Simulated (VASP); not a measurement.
VASP runs on RbPbF3 (space group Pm-3m) share one base input (PBEsol GGA, plane waves, VASP's PBE PAW potentials (set 64)) and change the settings named in each case.

### POSCAR
```
RbPbF3
9.723440
  0.5000000000   0.0000000000   0.0000000000
  0.0000000000   0.5000000000   0.0000000000
  0.0000000000   0.0000000000   0.5000000000
Rb Pb F
1 1 3
Direct
  0.0000000000   0.0000000000   0.0000000000
  0.5000000000   0.5000000000   0.5000000000
  0.0000000000   0.5000000000   0.5000000000
  0.5000000000   0.0000000000   0.5000000000
  0.5000000000   0.5000000000   0.0000000000
```

KPOINTS:
```
Automatic mesh
0
Gamma
4 4 4
0 0 0
```

INCAR:
```
ALGO = Normal
EDIFF = 1E-6
ENCUT = 400
GGA = PS
ISIF = 2
ISMEAR = 0
LASPH = .True.
LCHARG = .False.
LMAXMIX = 4
LREAL = .False.
LWAVE = .False.
NELM = 100
PREC = Accurate
SIGMA = 0.01
SYSTEM = RbPbF3
```

POTCAR, in this order: Rb_sv Pb_d F (PBE.64 set). Program: vasp_std.

```
change                                                                                                                                                  E(σ→0) (eV/atom)  pressure (GPa)
------------------------------------------------------------------------------------------------------------------------------------------------------  ----------------  --------------
base run                                                                                                                                                         -4.6171           -6.70
GGA removed, POTCAR Rb_sv Pb_d F (LDA.64 set)                                                                                                                    -4.8674           -8.76
GGA_COMPAT = .FALSE., LNONCOLLINEAR = .TRUE., LSORBIT = .TRUE., MAGMOM = 0.0 0.0 0.0 0.0 0.0 0.0 0.0 0.0 0.0 0.0 0.0 0.0 0.0 0.0 0.0, program vasp_ncl           -4.6814           -6.79
KPOINTS 3×3×3 Γ-centred mesh                                                                                                                                     -4.6259           -6.97
```
 Energies of different potentials or functionals have different zeros.  Unless said otherwise, spin-orbit coupling is left out, though it shifts the bands of the heavy elements here. At 400 eV the pressure can carry a Pulay error.

Left out are runs that ran out of time, are held back, or changed the cell or the kind of run, fixed moments of cells without a moment, rows past the twelfth, gaps on odd meshes, pressures of charged cells and columns that move by less than the noise.

The structure comes from a computed database's RbPbF3 entry (Pm-3m); how it stands against other phases isn't given here. The cell was not relaxed at this level.
